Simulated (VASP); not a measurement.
VASP ran on this input.

KPOINTS:
```
Automatic mesh
0
Gamma
2 2 2
0 0 0
```

**INCAR**
```
SYSTEM = Sn
PREC = Accurate
ENCUT = 400
EDIFF = 1E-6
NELM = 25
ALGO = VeryFast
LREAL = .FALSE.
LASPH = .TRUE.
ISMEAR = 0
SIGMA = 0.05
GGA = PE
LMAXMIX = 4
LWAVE = .FALSE.
LCHARG = .FALSE.
ISIF = 2
HFSCREEN = 0.2
AEXX = 0.25
LHFCALC = .TRUE.
PRECFOCK = Fast
ISYM = 3
```

### POSCAR
```
Sn
1
    0.0000000000     3.3093900000     3.3093900000
    3.3093900000     0.0000000000     3.3093900000
    3.3093900000     3.3093900000     0.0000000000
Sn
2
Direct
  0.0000000000   0.0000000000   0.0000000000
  0.2500000000   0.2500000000   0.2500000000
```

POTCAR, in this order: Sn_d (PBE.64 set). Program: vasp_std.

The resulting files:

File standard output:
```
 POSCAR found type information on POSCAR Sn
 POSCAR found :  1 types and       2 ions
 Reading from existing POTCAR
 Reading from existing POTCAR
 LDA part: xc-table for (Slater+PW92), standard interpolation
 POSCAR, INCAR and KPOINTS ok, starting setup
 WAVECAR not read
 entering main loop
       N       E                     dE             d eps       ncg     rms          rms(c)
RMM:   1    -0.201560726681E+04   -0.20156E+04   -0.13618E+04    54   0.183E+03
RMM:   2    -0.208494186563E+04   -0.69335E+02   -0.38551E+03    54   0.424E+02
RMM:   3    -0.203312172885E+04    0.51820E+02   -0.83107E+02    54   0.245E+02
RMM:   4    -0.203719424982E+04   -0.40725E+01   -0.10725E+02    54   0.120E+02
RMM:   5    -0.204149700292E+04   -0.43028E+01   -0.72722E+01    54   0.682E+01
RMM:   6    -0.206215683208E+04   -0.20660E+02   -0.21603E+02    54   0.581E+01
RMM:   7    -0.206784577369E+04   -0.56889E+01   -0.73370E+02    54   0.929E+01
RMM:   8    -0.206974027543E+04   -0.18945E+01   -0.93432E+02    54   0.109E+02
RMM:   9    -0.203810889405E+04    0.31631E+02   -0.23961E+02   156   0.118E+02
RMM:  10    -0.203742827852E+04    0.68062E+00   -0.13105E+01   155   0.174E+01
RMM:  11    -0.203716309728E+04    0.26518E+00   -0.98870E-01   149   0.804E+00
RMM:  12    -0.203715679749E+04    0.62998E-02   -0.46376E-01   143   0.634E+00    0.339E+00
RMM:  13     0.124322162498E+03    0.21615E+04   -0.38712E+01   216   0.831E+01    0.508E+00
RMM:  14     0.122625469220E+03   -0.16967E+01   -0.13857E+00   144   0.113E+01    0.264E+00
RMM:  15     0.123108011442E+03    0.48254E+00   -0.65478E-01   132   0.756E+00    0.131E+00
RMM:  16     0.123266996933E+03    0.15899E+00   -0.53233E-01   140   0.566E+00    0.638E-01
RMM:  17     0.123323390380E+03    0.56393E-01   -0.49993E-01   138   0.552E+00    0.334E-01
RMM:  18     0.123340752180E+03    0.17362E-01   -0.50051E-01   147   0.569E+00    0.151E-01
RMM:  19     0.123353732165E+03    0.12980E-01   -0.48834E-01   146   0.565E+00    0.848E-02
RMM:  20     0.123354550439E+03    0.81827E-03   -0.49995E-01   150   0.588E+00    0.355E-02
RMM:  21     0.123358750697E+03    0.42003E-02   -0.49475E-01   153   0.575E+00    0.246E-02
RMM:  22     0.123356856347E+03   -0.18944E-02   -0.50522E-01   155   0.572E+00    0.254E-02
RMM:  23     0.123357772270E+03    0.91592E-03   -0.50363E-01   156   0.571E+00    0.264E-02
RMM:  24     0.123359805680E+03    0.20334E-02   -0.50541E-01   156   0.591E+00    0.171E-02
RMM:  25     0.123360024062E+03    0.21838E-03   -0.50818E-01   158   0.580E+00

 -----------------------------------------------------------------------------
|                                                                             |
|           W    W    AA    RRRRR   N    N  II  N    N   GGGG   !!!           |
|           W    W   A  A   R    R  NN   N  II  NN   N  G    G  !!!           |
|           W    W  A    A  R    R  N N  N  II  N N  N  G       !!!           |
|           W WW W  AAAAAA  RRRRR   N  N N  II  N  N N  G  GGG   !            |
|           WW  WW  A    A  R   R   N   NN  II  N   NN  G    G                |
|           W    W  A    A  R    R  N    N  II  N    N   GGGG   !!!           |
|                                                                             |
|     The electronic self-consistency was not achieved in the given           |
|     number of steps (NELM). The forces and other quantities evaluated       |
|     might not be reliable so examine the results carefully. If you find     |
|     spurious results, we suggest increasing NELM, if you were close to      |
|     convergence or switching to a different ALGO or adjusting the           |
|     density mixing parameters otherwise.                                    |
|                                                                             |
 -----------------------------------------------------------------------------

   1 F= 0.12336002E+03 E0= 0.12336708E+03  d E =-.141047E-01
```

### OUTCAR
```
------------------------ aborting loop EDIFF was not reached (unconverged)  ----------------------------
  FORCE on cell =-STRESS in cart. coord.  units (eV):
  Direction    XX          YY          ZZ          XY          YZ          ZX
  --------------------------------------------------------------------------------------
  Total     -235.5517365   -235.5517365   -235.5517365     -0.0000000      0.0000000     -0.0000000
  in kB    -5206.2263543  -5206.2263543  -5206.2263543     -0.0000000      0.0000000     -0.0000000
  external PRESSURE =   -5206.2263543 kB  Pullay stress =       0.0000000 kB
  volume of cell :       72.49
      direct lattice vectors                 reciprocal lattice vectors
     0.000000000  3.309390000  3.309390000    -0.151085245  0.151085245  0.151085245
     3.309390000  0.000000000  3.309390000     0.151085245 -0.151085245  0.151085245
     3.309390000  3.309390000  0.000000000     0.151085245  0.151085245 -0.151085245
 POSITION                                       TOTAL-FORCE (eV/Angst)
 -----------------------------------------------------------------------------------
      0.00000      0.00000      0.00000        -0.000000     -0.000000     -0.000000
      1.65470      1.65470      1.65470         0.000000      0.000000      0.000000
 -----------------------------------------------------------------------------------
    total drift:                               -0.014812     -0.014644     -0.005225
  FREE ENERGIE OF THE ION-ELECTRON SYSTEM (eV)
  ---------------------------------------------------
  free  energy   TOTEN  =       123.3600240624 eV

  energy  without entropy=      123.3741288020  energy(sigma->0) =      123.36707643

  exchange ACFDT corr.  =        -0.06843110  see jH, gK, PRB 81, 115126
```
(Selected blocks of OUTCAR.)

### Question
From input and log, find the fault in this run and mend it.

### Answer
The cause: a hybrid functional was run with ALGO = VeryFast. The run did not converge; its last values are not results. Against the sound run, the energy per atom (σ→0) rises by 65.213 eV/atom; the pressure falls by 525.60 GPa. To mend it, set ALGO = Normal and raise NELM to 100: the mended run needs 96 steps, so 25 would stop it too early.

The mended run (HSE06 screened hybrid, plane waves, VASP's PBE PAW potentials (set 64)) converges, and its OSZICAR ends with
```
   1 F= -.70581014E+01 E0= -.70581014E+01  d E =-.476722E-10
```

The compound is Sn in the diamond structure, grey tin, stable below 13 °C. The cell was not relaxed at this level. The 2×2×2 mesh is coarse, and the mended run splits levels at Γ that symmetry makes degenerate. This opens a false gap in a zero-gap material, so the run shows a cured SCF, not a reference energy or gap.
